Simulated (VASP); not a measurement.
Here is the system:

```xyz
4
Lattice="1.8545 -3.2121 0.0000 1.8545 3.2121 0.0000 0.0000 0.0000 5.5264" Properties=species:S:1:pos:R:3 pbc="T T T"
Mn     0.0000     0.0000     2.7632
Mn     0.0000     0.0000     0.0000
As     1.8545     1.0707     1.3816
As     1.8545    -1.0707     4.1448
```
Starting moments (μB, in the order of the record's atoms Mn Mn As As): 3.2 3.2 -0.1 -0.1.

All values below come from RPBE GGA, VASP's PBE PAW potentials (set 64) (plane waves; VASP 6.6.1). Settings: 520 eV cut-off, 9×9×6 Γ-centred mesh, first-order Methfessel-Paxton smearing of 0.10 eV, potentials Mn_pv As.

Problem. What does the run give for the cell moment, energy per atom (σ→0), pressure, band gap (on the k-mesh) with the smallest direct gap where there is one?

Solution. 
```yaml
band gap (on the k-mesh): none (metal, semimetal or under 0.01 eV)
cell_moment: 6.21 μB
energy per atom (σ→0): -6.668 eV/atom
pressure: 2.50 GPa
```

Problem. Give the moment on each site (PAW-sphere projection).

Solution. 
```
site  moment (μB)
----  -----------
Mn1          3.16
Mn2          3.16
As3         -0.12
As4         -0.12
```

Only differences to runs with the same potentials and settings are physical.

The compound is MnAs in the NiAs type structure. This cell is one point of a volume scan, at 0.97 of the reference volume.
